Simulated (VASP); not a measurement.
A convergence study with VASP on Ca (fcc): one setting is varied, all else stays as given below, so the limit is that of these other settings.

```
Ca
1.0
    0.00000     2.79000     2.79000
    2.79000     0.00000     2.79000
    2.79000     2.79000     0.00000
Ca
1
Direct
  0.00000   0.00000   0.00000
```

Calculation: PBE GGA, VASP's PBE PAW potentials (set 64) (plane waves; VASP). The tightest run used: 550 eV cut-off, 21×21×21 Γ-centred mesh, tetrahedra with Blöchl corrections, potentials Ca_sv.

Q: The settings run are 3×3×3 mesh; 4×4×4 mesh; 5×5×5 mesh; 6×6×6 mesh; 7×7×7 mesh; 8×8×8 mesh; 9×9×9 mesh; 10×10×10 mesh; 11×11×11 mesh; 12×12×12 mesh; 13×13×13 mesh; 14×14×14 mesh; 15×15×15 mesh; 16×16×16 mesh; 17×17×17 mesh; 18×18×18 mesh; 19×19×19 mesh; 20×20×20 mesh; 21×21×21 mesh. From which on does the stress (every component) stay within 0.1 GPa of the tightest run?

A: From 11×11×11 mesh on: it is off by 0.10 there and by no more than 0.1 in any finer run, while 10×10×10 mesh is off by 0.12.
| setting | E (eV/atom) | pressure (GPa) | irreducible k-points | difference judged (GPa) |
|---|---|---|---|---|
| 3×3×3 mesh | -1.8903 | -0.33 | 4 | 0.16 |
| 4×4×4 mesh | -1.9589 | -0.88 | 8 | 0.40 |
| 5×5×5 mesh | -1.9236 | -0.73 | 10 | 0.25 |
| 6×6×6 mesh | -1.9036 | -0.78 | 16 | 0.29 |
| 7×7×7 mesh | -1.9303 | -0.67 | 20 | 0.19 |
| 8×8×8 mesh | -1.9252 | -0.66 | 29 | 0.18 |
| 9×9×9 mesh | -1.9247 | -0.60 | 35 | 0.12 |
| 10×10×10 mesh | -1.9295 | -0.61 | 47 | 0.12 |
| 11×11×11 mesh | -1.9281 | -0.58 | 56 | 0.10 |
| 12×12×12 mesh | -1.9266 | -0.55 | 72 | 0.07 |
| 13×13×13 mesh | -1.9272 | -0.55 | 84 | 0.07 |
| 14×14×14 mesh | -1.9280 | -0.53 | 104 | 0.04 |
| 15×15×15 mesh | -1.9276 | -0.52 | 120 | 0.03 |
| 16×16×16 mesh | -1.9272 | -0.52 | 145 | 0.03 |
| 17×17×17 mesh | -1.9277 | -0.51 | 165 | 0.02 |
| 18×18×18 mesh | -1.9275 | -0.50 | 195 | 0.01 |
| 19×19×19 mesh | -1.9272 | -0.49 | 220 | 0.01 |
| 20×20×20 mesh | -1.9275 | -0.49 | 256 | 0.00 |
| 21×21×21 mesh | -1.9275 | -0.49 | 286 | 0.00 |

Left out are rungs that failed or repeat a setting and relaxations that didn't move; long series are thinned to 24 rows.

The compound is Ca in the fcc structure. The cell was not relaxed at this level.
